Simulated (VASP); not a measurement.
```
Mg13S14
1.0
    0.00000     8.53792     8.53792
    8.53792     0.00000     8.53792
    8.53792     8.53792     0.00000
Mg S
26 28
Cartesian
  0.00000   0.00000   0.00000
  2.84597   2.84597   0.00000
  5.69195   5.69195   0.00000
  2.84597   0.00000   2.84597
  5.69194   2.84597   2.84597
  8.53792   5.69195   2.84597
  5.69195   0.00000   5.69195
  8.53792   2.84597   5.69195
 11.38389   5.69195   5.69195
  0.00000   2.84597   2.84597
  2.84597   5.69194   2.84597
  5.69195   8.53792   2.84597
  2.84597   2.84597   5.69194
  5.69194   5.69194   5.69194
  5.69195   2.84597   8.53792
  8.53792   5.69194   8.53792
 11.38389   8.53792   8.53792
  0.00000   5.69195   5.69195
  2.84597   8.53792   5.69195
  5.69195  11.38389   5.69195
  2.84597   5.69195   8.53792
  5.69194   8.53792   8.53792
  8.53792  11.38389   8.53792
  5.69195   5.69195  11.38389
  8.53792   8.53792  11.38389
 11.38389  11.38389  11.38389
  4.26896   4.26896   4.26896
  7.06769   7.10404   4.25940
 10.00372   9.94333   4.24415
  7.11493   4.26896   7.11493
  9.93430   7.15071   7.11201
 12.80687   9.96090   7.11493
  9.96090   4.26896   9.96090
 12.80687   7.11493   9.96090
 15.65285   9.96090   9.96090
  4.26896   7.11493   7.11493
  7.08171   9.91161   7.14004
  9.96090  12.80687   7.11493
  7.11493   7.11493   9.96090
  9.96090   9.96090   9.96090
  8.50796   8.50056   5.66378
 12.80687  12.80687   9.96090
  9.96090   7.11493  12.80687
 12.80687   9.96090  12.80687
 15.65285  12.80687  12.80687
  4.26896   9.96090   9.96090
  7.11493  12.80687   9.96090
  9.96090  15.65285   9.96090
  7.11493   9.96090  12.80687
  9.96090  12.80687  12.80687
 12.80687  15.65285  12.80687
  9.96090   9.96090  15.65285
 12.80687  12.80687  15.65285
 15.65285  15.65285  15.65285
```
Cell charge +1.

Level of theory: PBE GGA, VASP's PBE PAW potentials (set 64) (plane waves; VASP). Numerical set-up: PREC = Normal, LREAL = Auto, ISYM = 0, NELECT = 219.0, EDIFF = 1E-5, 400 eV cut-off, 1×1×1 Γ-centred mesh, Gaussian smearing of 0.050 eV, potentials Mg S. The cell's moment is fixed (NUPDOWN = 1).

The cell is charged, with a uniform compensating background. The supercell is sampled at Γ alone, which is coarse: total energies, pressure and levels can be off, energies of defects by several tenths of an eV. The run has a spin-polarised start.

**Question.** The ions are relaxed. Predict the relaxed structure.

**Answer.** 
```
Mg13S14
1.0
    0.00000     8.53792     8.53792
    8.53792     0.00000     8.53792
    8.53792     8.53792     0.00000
Mg S
26 28
Direct
  0.00076   0.99896   0.00029
  0.99675   0.00206   0.33492
  0.99843   0.00107   0.66906
  0.99369   0.33665   0.00585
  0.99744   0.33728   0.33395
  0.99705   0.33665   0.66887
  0.99943   0.66789   0.99978
  0.00066   0.66820   0.33106
  0.99743   0.67017   0.66847
  0.32990   0.99923   0.00756
  0.33257   0.00197   0.33504
  0.34342   0.98229   0.67396
  0.33003   0.33644   0.00595
  0.34302   0.34243   0.31578
  0.33447   0.66775   0.99914
  0.33023   0.67173   0.33408
  0.33069   0.67018   0.66855
  0.66615   0.99942   0.99960
  0.66987   0.99692   0.32925
  0.66763   0.98228   0.67333
  0.67093   0.33321   0.99089
  0.66480   0.34260   0.31536
  0.66410   0.33651   0.66869
  0.66494   0.66785   0.99886
  0.66655   0.66838   0.33090
  0.67118   0.65876   0.66514
  0.24698   0.25202   0.25770
  0.27655   0.24160   0.57603
  0.23922   0.24498   0.94263
  0.25062   0.58711   0.24885
  0.24345   0.59957   0.58041
  0.24945   0.58540   0.91806
  0.24502   0.92017   0.25612
  0.24804   0.92198   0.58481
  0.25087   0.91738   0.91887
  0.58860   0.24776   0.24062
  0.57289   0.24193   0.57565
  0.58073   0.24972   0.91447
  0.57973   0.58737   0.24857
  0.58159   0.58205   0.58115
  0.35586   0.30004   0.65524
  0.58479   0.58243   0.91425
  0.58161   0.91748   0.24874
  0.58926   0.90823   0.57984
  0.57944   0.91746   0.91831
  0.90942   0.25198   0.25766
  0.91467   0.25241   0.58497
  0.92122   0.24962   0.91468
  0.91554   0.58596   0.24953
  0.92153   0.58225   0.58127
  0.91340   0.58574   0.91787
  0.91824   0.91735   0.24934
  0.91246   0.92192   0.58453
  0.91519   0.91796   0.91772
```
Cell charge +1. The cell ends with 1.00 μB, on the first 30 sites 0.00 0.00 0.00 0.00 0.00 0.00 0.00 0.00 0.00 0.00 0.00 0.00 0.00 0.00 0.00 0.00 0.00 0.00 0.00 0.00 0.00 0.00 0.00 0.00 0.00 0.00 0.00 0.01 0.14 0.00 μB.

**Question.** How much energy does the relaxation gain?

**Answer.** The energy (σ→0) changes by -16.4 meV/atom, in 38 ionic steps. The first 25 are listed; the energy falls a little further after them.

| step | E(σ→0) (eV) | max force (eV/Å) | pressure (GPa) | volume (Å³) |
|---|---|---|---|---|
| 1 | -225.4273 | 0.722 | -0.27 | 1244.76 |
| 2 | -225.6104 | 1.159 | -0.28 | 1244.76 |
| 3 | -225.6915 | 1.484 | -0.28 | 1244.76 |
| 4 | -225.8529 | 1.394 | -0.25 | 1244.76 |
| 5 | -225.8088 | 1.331 | -0.03 | 1244.76 |
| 6 | -225.9484 | 0.734 | -0.20 | 1244.76 |
| 7 | -226.1023 | 0.524 | -0.18 | 1244.76 |
| 8 | -226.1526 | 0.622 | -0.14 | 1244.76 |
| 9 | -226.2182 | 0.249 | -0.16 | 1244.76 |
| 10 | -226.2293 | 0.214 | -0.16 | 1244.76 |
| 11 | -226.2512 | 0.121 | -0.16 | 1244.76 |
| 12 | -226.2563 | 0.096 | -0.14 | 1244.76 |
| 13 | -226.2564 | 0.100 | -0.14 | 1244.76 |
| 14 | -226.2665 | 0.102 | -0.13 | 1244.76 |
| 15 | -226.2713 | 0.109 | -0.13 | 1244.76 |
| 16 | -226.2686 | 0.159 | -0.11 | 1244.76 |
| 17 | -226.2722 | 0.123 | -0.12 | 1244.76 |
| 18 | -226.2816 | 0.093 | -0.12 | 1244.76 |
| 19 | -226.2838 | 0.110 | -0.12 | 1244.76 |
| 20 | -226.2823 | 0.174 | -0.12 | 1244.76 |
| 21 | -226.2841 | 0.127 | -0.12 | 1244.76 |
| 22 | -226.2918 | 0.091 | -0.12 | 1244.76 |
| 23 | -226.2961 | 0.076 | -0.11 | 1244.76 |
| 24 | -226.2926 | 0.142 | -0.10 | 1244.76 |
| 25 | -226.2968 | 0.083 | -0.11 | 1244.76 |

The cell is a supercell with a defect, built from zinc-blende MgS, a metastable phase (the stable one is rock salt): S_Mg, charge +1.
